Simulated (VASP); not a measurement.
These are PBE GGA, VASP's PBE PAW potentials (set 64) (plane waves; VASP) values and carry that method's errors.

A VASP calculation is set up with these files.

**KPOINTS**
```
Automatic mesh
0
Gamma
5 6 4
0 0 0
```

### POSCAR
```
SnO
3.7704460
  1.0000000000   0.0000000000   0.0000000000
  0.0000000000   0.9795424732   0.0000000000
  0.0000000000   0.0000000000   1.2694301947
Sn O
2 2
Cartesian
  0.5000000000   0.0000000000   0.9673058084
  0.0000000000   0.4897712366   0.3021243863
  0.5000000000   0.4897712366   0.0000000000
  0.0231160000   0.0000000000   0.0000000000
```

### INCAR
```
! general
SYSTEM   =  SnO
PREC     =  Accurate
ENCUT    =  520
LREAL    =  .False.
LASPH    =  .True.

! electronic loop
EDIFF    =  1E-2
NELM     =  100
ALGO     =  Normal
LMAXMIX  =  4

! smearing
ISMEAR   =  0
SIGMA    =  0.05

! functional
GGA      =  PE

! ions
ISIF     =  2

! output
LWAVE    =  .False.
LCHARG   =  .False.
```

POTCAR, in this order: Sn_d O (PBE.64 set). Program: vasp_std.

Task: What does the run give for the energy per atom (σ→0), pressure, largest force?

Result: 
```json
{
 "energy per atom (σ→0)": "-5.617 eV/atom",
 "pressure": "9.85 GPa",
 "largest_force": "0.02493 Ha/bohr"
}
```

### OSZICAR
```
...
DAV:   4    -0.260633591658E+02   -0.18625E+01   -0.18608E+01  2376   0.409E+01
DAV:   5    -0.261147535862E+02   -0.51394E-01   -0.51388E-01  2752   0.682E+00    0.118E+01
DAV:   6    -0.224416598940E+02    0.36731E+01   -0.22821E+01  3584   0.512E+01    0.454E+00
DAV:   7    -0.224832695153E+02   -0.41610E-01   -0.20227E+00  2304   0.962E+00    0.258E+00
DAV:   8    -0.224887185449E+02   -0.54490E-02   -0.54963E-01  3208   0.623E+00    0.105E+00
DAV:   9    -0.224657413978E+02    0.22977E-01   -0.18084E-01  2608   0.472E+00    0.228E-01
DAV:  10    -0.224671206776E+02   -0.13793E-02   -0.14430E-02  1336   0.145E+00
   1 F= -.22467121E+02 E0= -.22467121E+02  d E =-.254918E-06
```

The compound is SnO in a distorted litharge structure: b is made shorter than a, and one O atom is shifted off its ideal site along a, which leaves space group Pm. Neither the cell nor the atoms were relaxed, so the force and pressure belong to this distorted geometry. The run is one of a series of settings (EDIFF = 1E-2 against the base run), some of them coarse on purpose.
